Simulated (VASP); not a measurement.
**A VASP study of Ta2Se (r2SCAN): structure first, properties next**

What structure does Ta2Se take at this level, and what are its properties? The steps: relaxing cell and atoms (r2SCAN), second relaxation, density, ELF and potential (r2SCAN), bands along the symmetry lines (r2SCAN), density of states (r2SCAN), vibrations at Γ (r2SCAN), volume scan with r2SCAN, fit for r2SCAN, independent-particle dielectric function (r2SCAN) and a single point (r2SCAN), changed input. The start is a cell from a database of measured crystal structures.

Program: VASP 6.6.1. Level of theory: r2SCAN; plane waves and PAW (Ta_pv, Se). Results are calculated unless marked as measured.

### 1. Set-up

Before any relaxation, the start is as follows. Symmetry: P4/nmm, No. 129, tetragonal system. Conventional cell: a = 3.375 Å, b = 3.375 Å, c = 9.832 Å, α = 90.00°, β = 90.00°, γ = 90.00°. Nearest to Ta lie 4 Se at 2.67 Å and 4 Ta at 2.90 Å. Nearest to Ta lie 8 Ta at 2.83 to 2.90 Å and 1 Se at 2.84 Å. Nearest to Se lie 5 Ta at 2.67 to 2.84 Å. Farther neighbours and most contacts between anions are not listed.

As a file:

```cif
data_structure
_symmetry_space_group_name_H-M 'P 1'
_symmetry_Int_Tables_number 1
_cell_length_a 3.3750
_cell_length_b 3.3750
_cell_length_c 9.8320
_cell_angle_alpha 90.000
_cell_angle_beta 90.000
_cell_angle_gamma 90.000
_cell_volume 111.99
loop_
_atom_site_label
_atom_site_type_symbol
_atom_site_fract_x
_atom_site_fract_y
_atom_site_fract_z
_atom_site_occupancy
Ta1 Ta 0.50000 0.00000 0.75530 1
Ta2 Ta 0.00000 0.50000 0.24470 1
Ta3 Ta 0.50000 0.00000 0.07760 1
Ta4 Ta 0.00000 0.50000 0.92240 1
Se5 Se 0.50000 0.00000 0.36650 1
Se6 Se 0.00000 0.50000 0.63350 1
```

### 2. Relaxing cell and atoms (r2SCAN)

The start need not lie at this functional's minimum. ISIF = 3 frees volume, shape and positions, and EDIFFG sets the threshold on forces and stress at which the search stops. r2SCAN adds the kinetic-energy density, costs more than a GGA and is run with LASPH.

INCAR reads:

```
SYSTEM = Ta2Se
PREC = Accurate
ENCUT = 400
EDIFF = 1E-06
NELM = 100
ISMEAR = 0
SIGMA = 0.05
LREAL = .FALSE.
ALGO = Normal
METAGGA = R2SCAN
LASPH = .TRUE.
NBANDS = 34
LORBIT = 11
LWAVE = .FALSE.
LCHARG = .FALSE.
KPAR = 4
IBRION = 2
NSW = 60
ISIF = 3
EDIFFG = -0.01
```

POSCAR reads:

```
Ta2Se
1.0
    3.3750000000      0.0000000000      0.0000000000
    0.0000000000      3.3750000000      0.0000000000
    0.0000000000      0.0000000000      9.8320000000
Ta Se
4 2
Direct
    0.5000000000      0.0000000000      0.7553000000
    0.0000000000      0.5000000000      0.2447000000
    0.5000000000      0.0000000000      0.0776000000
    0.0000000000      0.5000000000      0.9224000000
    0.5000000000      0.0000000000      0.3665000000
    0.0000000000      0.5000000000      0.6335000000
```

KPOINTS reads:

```
Automatic mesh
0
Gamma
7 7 3
0 0 0
```

The projector-augmented-wave data sets are Ta_pv and Se (PBE family, release 64).

Launch:

```bash
mpirun -np 4 vasp_std
```

What it wrote:

```text
[banner, memory and clock lines left out]
running    4 mpi-ranks, on    1 nodes
 distrk:  each k-point on    1 cores,    4 groups
 distr:  one band on    1 cores,    1 groups

 POSCAR found type information on POSCAR TaSe
 POSCAR found :  2 types and       6 ions
|                                                                             |
|               ----> ADVICE to this user running VASP <----                  |
|                                                                             |
|     You enforced a specific xc type in the INCAR file but a different       |
|     [... a line on the potential file left out ...]
|     I HOPE YOU KNOW WHAT YOU ARE DOING!                                     |
|                                                                             |

 LDA part: xc-table for (None), standard interpolation
 POSCAR, INCAR and KPOINTS ok, starting setup
 FFT: planning ... GRIDC
 FFT: planning ... GRID_SOFT
 FFT: planning ... GRID
 WAVECAR not read
 entering main loop
       N       E                     dE             d eps       ncg     rms          rms(c)
DAV:   1     0.298116119322E+03    0.29812E+03   -0.27369E+04  1376   0.139E+03
DAV:   2    -0.218349293961E+03   -0.51647E+03   -0.50808E+03  1570   0.421E+02
DAV:   3    -0.242623790831E+03   -0.24274E+02   -0.23983E+02  1798   0.808E+01
DAV:   4    -0.243126427489E+03   -0.50264E+00   -0.49593E+00  1712   0.111E+01
DAV:   5    -0.243141038259E+03   -0.14611E-01   -0.14554E-01  1880   0.150E+00    0.306E+01
DAV:   6    -0.226540495228E+03    0.16601E+02   -0.27786E+01  1872   0.341E+01    0.135E+01
DAV:   7    -0.226686877661E+03   -0.14638E+00   -0.18603E+01  1820   0.168E+01    0.764E+00
DAV:   8    -0.225929831642E+03    0.75705E+00   -0.47665E+00  1838   0.140E+01    0.147E+00
DAV:   9    -0.225998212895E+03   -0.68381E-01   -0.31412E-01  1694   0.337E+00    0.835E-01
DAV:  10    -0.225998623274E+03   -0.41038E-03   -0.14717E-02  1776   0.687E-01    0.359E-01
DAV:  11    -0.225999205217E+03   -0.58194E-03   -0.20985E-03  1774   0.248E-01    0.140E-01
DAV:  12    -0.225999251844E+03   -0.46627E-04   -0.37064E-04  1750   0.106E-01    0.302E-02
DAV:  13    -0.225999255284E+03   -0.34398E-05   -0.33438E-05  1728   0.326E-02    0.146E-02
DAV:  14    -0.225999251166E+03    0.41185E-05   -0.79463E-06  1698   0.144E-02    0.292E-03
DAV:  15    -0.225999250920E+03    0.24527E-06   -0.42482E-07   996   0.404E-03
   1 F= -.22599925E+03 E0= -.22599655E+03  d E =-.225999E+03
 curvature:   0.00 expect dE= 0.000E+00 dE for cont linesearch  0.000E+00
 trial: gam= 0.00000 g(F)=  0.399E-02 g(S)=  0.181E-01 ort = 0.000E+00 (trialstep = 0.100E+01)
 search vector abs. value=  0.221E-01
 bond charge predicted
       N       E                     dE             d eps       ncg     rms          rms(c)
DAV:   1    -0.226098504864E+03   -0.99254E-01   -0.42135E+00  1514   0.168E+01    0.272E+00
DAV:   2    -0.226018874516E+03    0.79630E-01   -0.18725E-01  1474   0.300E+00    0.114E+00
DAV:   3    -0.225996278104E+03    0.22596E-01   -0.78131E-02  1560   0.184E+00    0.369E-01
DAV:   4    -0.225996452199E+03   -0.17410E-03   -0.17070E-03  1670   0.264E-01    0.208E-01
DAV:   5    -0.225996405423E+03    0.46776E-04   -0.13566E-03  1602   0.215E-01    0.873E-02
DAV:   6    -0.225996412863E+03   -0.74402E-05   -0.21048E-04  1812   0.704E-02    0.374E-02
DAV:   7    -0.225996407649E+03    0.52143E-05   -0.50943E-05  1772   0.365E-02    0.148E-02
DAV:   8    -0.225996408597E+03   -0.94804E-06   -0.51441E-06  1484   0.137E-02
   2 F= -.22599641E+03 E0= -.22599387E+03  d E =0.284232E-02
[... from here on, the cycles between the ionic steps are left out ...]
   3 F= -.22600407E+03 E0= -.22600144E+03  d E =-.482000E-02
   4 F= -.22600927E+03 E0= -.22600683E+03  d E =-.519886E-02
   5 F= -.22601336E+03 E0= -.22601121E+03  d E =-.928479E-02
   6 F= -.22601872E+03 E0= -.22601634E+03  d E =-.536447E-02
   7 F= -.22603080E+03 E0= -.22602760E+03  d E =-.174442E-01
   8 F= -.22603895E+03 E0= -.22603599E+03  d E =-.255912E-01
   9 F= -.22603995E+03 E0= -.22603726E+03  d E =-.265977E-01
  10 F= -.22604284E+03 E0= -.22604002E+03  d E =-.289108E-02
  11 F= -.22604285E+03 E0= -.22604002E+03  d E =-.289207E-02
  12 F= -.22604476E+03 E0= -.22604194E+03  d E =-.191846E-02
  13 F= -.22604481E+03 E0= -.22604198E+03  d E =-.196473E-02
  14 F= -.22604572E+03 E0= -.22604304E+03  d E =-.907700E-03
  15 F= -.22604574E+03 E0= -.22604309E+03  d E =-.928874E-03
  16 F= -.22604567E+03 E0= -.22604302E+03  d E =0.654612E-04
  17 F= -.22604580E+03 E0= -.22604315E+03  d E =-.588356E-04
  18 F= -.22604580E+03 E0= -.22604315E+03  d E =-.590309E-04
  19 F= -.22604584E+03 E0= -.22604315E+03  d E =-.439462E-04
  20 F= -.22604585E+03 E0= -.22604311E+03  d E =-.563009E-04
  21 F= -.22604588E+03 E0= -.22604313E+03  d E =-.266035E-04
  22 F= -.22604589E+03 E0= -.22604313E+03  d E =-.305893E-04
  23 F= -.22604591E+03 E0= -.22604316E+03  d E =-.212136E-04
  24 F= -.22604595E+03 E0= -.22604321E+03  d E =-.607997E-04
  25 F= -.22604594E+03 E0= -.22604323E+03  d E =-.536188E-04
  26 F= -.22604596E+03 E0= -.22604323E+03  d E =-.703394E-04
  27 F= -.22604596E+03 E0= -.22604323E+03  d E =-.706823E-04
 curvature:  -1.85 expect dE=-0.107E-03 dE for cont linesearch -0.105E-06
 trial: gam= 0.91728 g(F)=  0.338E-04 g(S)=  0.242E-04 ort = 0.477E-05 (trialstep = 0.423E+00)
 search vector abs. value=  0.403E-03
 bond charge predicted
       N       E                     dE             d eps       ncg     rms          rms(c)
DAV:   1    -0.226045931578E+03    0.23753E-04   -0.64021E-03  1360   0.490E-01    0.261E-02
DAV:   2    -0.226045980599E+03   -0.49020E-04   -0.43467E-04  1418   0.133E-01    0.122E-02
DAV:   3    -0.226045979773E+03    0.82556E-06   -0.75374E-06  1648   0.188E-02
  28 F= -.22604598E+03 E0= -.22604326E+03  d E =-.240347E-04
 trial-energy change:   -0.000024  1 .order   -0.000022   -0.000026   -0.000017
 step:   1.2142(harm=  1.2142)  dis= 0.00321  next Energy=  -226.045994 (dE=-0.379E-04)
 reached required accuracy - stopping structural energy minimisation
```

Run time: 6.2 min. Hardware: 4 MPI ranks of Intel Xeon 6975P-C (Granite Rapids), shared host; peak memory 0.87 GiB; 20 min of CPU time.

Lines that name or quote the potential files are left out of all logs, and their timing lines are given in words.

From OUTCAR (step 2):

```text
ion  position               nearest neighbor table
   1  0.500  0.000  0.755-   6 2.67   6 2.67   6 2.67   6 2.67   4 2.90   4 2.90   4 2.90   4 2.90
                             3 3.17
   2  0.000  0.500  0.245-   5 2.67   5 2.67   5 2.67   5 2.67   3 2.90   3 2.90   3 2.90   3 2.90
                             4 3.17
   3  0.500  0.000  0.078-   4 2.83   4 2.83   4 2.83   4 2.83   5 2.84   2 2.90   2 2.90   2 2.90
                             2 2.90   1 3.17
   4  0.000  0.500  0.922-   3 2.83   3 2.83   3 2.83   3 2.83   6 2.84   1 2.90   1 2.90   1 2.90
                             1 2.90   2 3.17
   5  0.500  0.000  0.367-   2 2.67   2 2.67   2 2.67   2 2.67   3 2.84
   6  0.000  0.500  0.633-   1 2.67   1 2.67   1 2.67   1 2.67   4 2.84

  LATTYP: Found a simple tetragonal cell.
 ALAT       =     3.3750000000
 C/A-ratio  =     2.9131851852

 Subroutine GETGRP returns: Found 16 space group operations
 (whereof  8 operations were pure point group operations)

The static configuration has the point symmetry D_2d.
 The point group associated with its full space group is D_4h.

 Found     20 irreducible k-points:

   k-points           NKPTS =     20   k-points in BZ     NKDIM =     20   number of bands    NBANDS=     34

   dimension x,y,z NGX =    24 NGY =   24 NGZ =   64
   dimension x,y,z NGXF=    48 NGYF=   48 NGZF=  128

   ENCUT  =  400.0 eV  29.40 Ry    5.42 a.u.   5.50  5.50 16.03*2*pi/ulx,y,z

   NELECT =      56.0000    total number of electrons

 k-points in reciprocal lattice and weights: Automatic mesh
   0.00000000  0.00000000  0.00000000       0.007
   0.14285714  0.00000000  0.00000000       0.027
   0.28571429  0.00000000  0.00000000       0.027
   0.42857143  0.00000000  0.00000000       0.027
   0.14285714  0.14285714  0.00000000       0.027
   0.28571429  0.14285714  0.00000000       0.054
   0.42857143  0.14285714  0.00000000       0.054
   0.28571429  0.28571429  0.00000000       0.027
   0.42857143  0.28571429  0.00000000       0.054
[...]
0.42857143  0.28571429  0.33333333       0.109
   0.42857143  0.42857143  0.33333333       0.054

 average (electrostatic) potential at core
       1 -43.1659       2 -43.1659       3 -42.0816       4 -42.0816       5 -58.0486
       6 -58.0486

 E-fermi :   5.9103

 k-point     1 :       0.0000    0.0000    0.0000
  band No.  band energies     occupation
    ...
     22       2.7222      2.00000
     23       2.9791      2.00000
     24       2.9791      2.00000
     25       4.8066      2.00000
     26       5.7437      2.00000
     27       6.0995      0.00000
     28       6.0995      0.00000
     29       6.2175      0.00000
     30       6.2175      0.00000
     31       6.6345      0.00000
    ...

 k-point     2 :       0.1429    0.0000    0.0000
  band No.  band energies     occupation
    ...
     24       3.3760      2.00000
     25       4.9782      2.00000
     26       5.2896      2.00000
     27       5.5399      2.00000
     28       5.8048      1.99715
     29       6.1006      0.00000
     30       6.3431      0.00000
     31       6.6861      0.00000
     32       7.1735      0.00000
     33       7.3664      0.00000
    ...

 k-point     3 :       0.2857    0.0000    0.0000
  band No.  band energies     occupation
    ...
     25       4.3611      2.00000
     26       4.4684      2.00000
     27       5.6622      2.00000
     28       5.7377      2.00000
     29       5.9143      0.90959
     30       6.0304      0.00068
     31       6.7826      0.00000
     32       6.9899      0.00000
     33       7.4366      0.00000
     34       7.7337      0.00000

  Total       -0.0034067     -0.0034067      0.0581083      0.0000000      0.0000000     -0.0000000
  in kB       -0.0464829     -0.0464829      0.7928642      0.0000000      0.0000000     -0.0000000
  external PRESSURE =       0.2332995 kB  Pullay stress =       0.0000000 kB

  energy-cutoff  :      400.00
  volume of cell :      117.42
      direct lattice vectors                 reciprocal lattice vectors
     3.381893582 -0.000000000  0.000000000     0.295692332 -0.000000000 -0.000000000
    -0.000000000  3.381893582 -0.000000000    -0.000000000  0.295692332  0.000000000
     0.000000000 -0.000000000 10.266688199    -0.000000000  0.000000000  0.097402393

 POSITION                                       TOTAL-FORCE (eV/Angst)
 -----------------------------------------------------------------------------------
      1.69095     -0.00000      7.88072        -0.000000      0.000000     -0.008451
      0.00000      1.69095      2.38597         0.000000     -0.000000      0.008451
      1.69095     -0.00000      0.75831        -0.000000      0.000000     -0.005375
      0.00000      1.69095      9.50838         0.000000     -0.000000      0.005375
      1.69095     -0.00000      3.60747        -0.000000      0.000000     -0.006999
      0.00000      1.69095      6.65922         0.000000     -0.000000      0.006999
 -----------------------------------------------------------------------------------
    total drift:                                0.000000      0.000000     -0.000000

  FREE ENERGIE OF THE ION-ELECTRON SYSTEM (eV)
  ---------------------------------------------------
  free  energy   TOTEN  =      -226.0459797730 eV

  energy  without entropy=     -226.0405449286  energy(sigma->0) =     -226.04326235

 reached required accuracy - stopping structural energy minimisation

 total charge
# of ion       s       p       d       tot
------------------------------------------
    1        0.327   6.158   2.368   8.853
    2        0.327   6.158   2.368   8.853
    3        0.362   6.185   2.402   8.949
    4        0.362   6.185   2.402   8.949
    5        1.462   2.425   0.067   3.954
    6        1.462   2.425   0.067   3.954
--------------------------------------------------
tot          4.302  29.536   9.676  43.514

[... 3 further parts left out ...]
```

CONTCAR:

```
Ta2Se
   1.00000000000000
     3.3818935819220979   -0.0000000000000000    0.0000000000000000
    -0.0000000000000000    3.3818935819220979   -0.0000000000000000
     0.0000000000000000   -0.0000000000000000   10.2666881988565688
  Ta              Se
     4     2
Direct
     0.5000000000000000    0.0000000000000000    0.7676005595144584
     0.0000000000000000    0.5000000000000000    0.2323994404855417
     0.5000000000000000    0.0000000000000000    0.0738610001522646
     0.0000000000000000    0.5000000000000000    0.9261389998477353
     0.5000000000000000    0.0000000000000000    0.3513758600731827
     0.0000000000000000    0.5000000000000000    0.6486241399268173
```

The k-mesh is coarse for a metal. The bonds form layers, held to each other by dispersion, which r2SCAN holds only at short range, so the spacing between them may come out too wide. The PAW data sets were made with PBE, which is usual practice but a small mismatch for other functionals. The run keeps the 16 symmetry operations of its start, so it cannot find a distortion of lower symmetry.

Relaxation path (22 of 28):

```csv
step,energy less that of the first step (eV),largest force (eV/Å),pressure (GPa),volume (Å³)
1,0.0000,0.1861,1.23,111.99
2,0.0028,0.2969,-2.15,114.34
4,-0.0100,0.1370,-0.14,113.18
5,-0.0141,0.2170,0.11,113.43
6,-0.0195,0.1701,0.12,113.73
7,-0.0315,0.0870,0.19,114.63
9,-0.0407,0.1732,0.32,115.88
10,-0.0436,0.1442,-0.48,116.89
11,-0.0436,0.1441,-0.48,116.88
13,-0.0456,0.1142,0.08,116.93
14,-0.0465,0.0161,0.14,117.08
15,-0.0465,0.0100,0.16,117.10
16,-0.0464,0.0195,-0.25,117.42
18,-0.0465,0.0127,-0.02,117.24
19,-0.0466,0.0114,-0.02,117.25
20,-0.0466,0.0151,-0.01,117.27
22,-0.0466,0.0091,0.08,117.25
23,-0.0467,0.0103,0.08,117.28
24,-0.0467,0.0125,0.01,117.36
25,-0.0467,0.0162,-0.10,117.52
27,-0.0467,0.0138,-0.04,117.41
28,-0.0467,0.0085,0.02,117.42
```

```csv
"conventional cell, symmetrised",before,after,change
a (Å),3.375,3.382,+0.2 %
b (Å),3.375,3.382,+0.2 %
c (Å),9.832,10.267,+4.4 %
volume (Å³/atom),18.67,19.57,+4.8 %
```

The atoms that moved most (Å, as changes of fractional coordinates times the final cell):

```csv
atom,dx,dy,dz,length
Se6,0.000,0.000,0.155,0.155
Se5,0.000,0.000,-0.155,0.155
Ta2,0.000,0.000,-0.126,0.126
Ta1,0.000,0.000,0.126,0.126
Ta3,0.000,0.000,-0.038,0.038
Ta4,0.000,0.000,0.038,0.038
```

Final coordinates:

```xyz
6
Lattice="3.3819 0.0000 0.0000 0.0000 3.3819 0.0000 0.0000 0.0000 10.2667" Properties=species:S:1:pos:R:3 pbc="T T T"
Ta    1.6909    0.0000    7.8807
Ta    0.0000    1.6909    2.3860
Ta    1.6909    0.0000    0.7583
Ta    0.0000    1.6909    9.5084
Se    1.6909    0.0000    3.6075
Se    0.0000    1.6909    6.6592
```

This step gave:

| Quantity | Value |
| --- | --- |
| electrons | 56 |
| bands | 34 |
| irreducible k-points | 20 |
| symmetry operations | 16 |
| free energy (TOTEN) | -226.0460 eV |
| energy at zero smearing | -226.0433 eV |
| Fermi energy | 5.910 eV |
| pressure | 0.02333 GPa |
| metallic | yes |
| SCF cycles over all ionic steps | 174 |

It ends with a largest force of 0.008 eV/Å and a pressure of 0.02 GPa. The volume lies +4.8 % from that of the database's start.

(Continued in part 2 of 6.)

[Lines on the potential files, build, host, timing and source positions are cut from VASP's logs without a mark.]

[Logs are printed without paths, hosts, clocks, repeated set-up lines and the standing remarks that a program may print on its own settings, such as how far it seeks lower states.]

[Hosts, paths, dates, database ids (printed as entryN), source tags and the programs' standing remarks are cut or masked in the printed files.]

[A measured line is paired with the nearest computed mode of its activity, which favours agreement.]

[In band tables of VASP the shares of atoms and orbitals are scaled to a sum of 1 inside the atoms' spheres.]
